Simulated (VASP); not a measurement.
These are r2SCAN meta-GGA, VASP's PBE PAW potentials (set 64) (plane waves; VASP) values and carry that method's errors.

The input files of a VASP run:

File POSCAR:
```
Se
1
    1.9878498359    -3.4430568896    -0.0000000000
    1.9878498359     3.4430568896     0.0000000000
    0.0000000000     0.0000000000     5.0841240387
Se
3
Direct
  1.0000000000   0.2476207581   0.6666670000
  0.7523792419   0.7523792419   0.0000000000
  0.2476207581   1.0000000000   0.3333330000
```

### INCAR
```
# general
SYSTEM  = Se
PREC    = Accurate
ENCUT   = 500   # plane-wave cut-off (eV)
LREAL   = .False.   # projection in real space or not
LASPH   = .True.

# electronic loop
EDIFF   = 1E-6   # SCF stop (eV)
NELM    = 100   # most electronic steps
ALGO    = Normal
LMAXMIX = 4
LMIXTAU = .True.

# smearing
ISMEAR  = 0
SIGMA   = 0.05

# functional
METAGGA = R2SCAN

# ions
IBRION  = 2
NSW     = 40   # most ionic steps
ISIF    = 3   # ions, shape and volume
EDIFFG  = -0.02   # ionic stop
PSTRESS = 50

# output
LWAVE   = .False.
LCHARG  = .False.
```

**KPOINTS**
```
Automatic mesh
0
Gamma
7 7 5
0 0 0
```

POTCAR, in this order: Se (PBE.64 set). Program: vasp_std.

**Question.** What does the run give for the energy per atom (σ→0), without the PV term?

**Answer.** 
The energy per atom (σ→0) comes out as -14.242 eV/atom.

File OSZICAR:
```
...
DAV:  11    -0.427188364233E+02    0.17128E-02   -0.51657E-03   897   0.795E-01    0.970E-02
DAV:  12    -0.427209020307E+02   -0.20656E-02   -0.91126E-04   862   0.283E-01    0.424E-02
DAV:  13    -0.427261478828E+02   -0.52459E-02   -0.35188E-03   832   0.688E-01    0.336E-02
DAV:  14    -0.427261352017E+02    0.12681E-04   -0.80977E-05   992   0.767E-02    0.331E-02
DAV:  15    -0.427260872179E+02    0.47984E-04   -0.22241E-05   842   0.414E-02    0.249E-02
DAV:  16    -0.427264049096E+02   -0.31769E-03   -0.19905E-04   832   0.140E-01    0.143E-02
DAV:  17    -0.427264043337E+02    0.57586E-06   -0.70405E-06   897   0.224E-02
   1 F= -.40554537E+02 E0= -.40554537E+02  d E =-.405545E+02
```

The compound is Se in the trig structure. It was relaxed first under an external pressure of 5 GPa. With PSTRESS set, F and E0 in the last line of OSZICAR are enthalpies: they include the PV term, which the energy per atom leaves out.
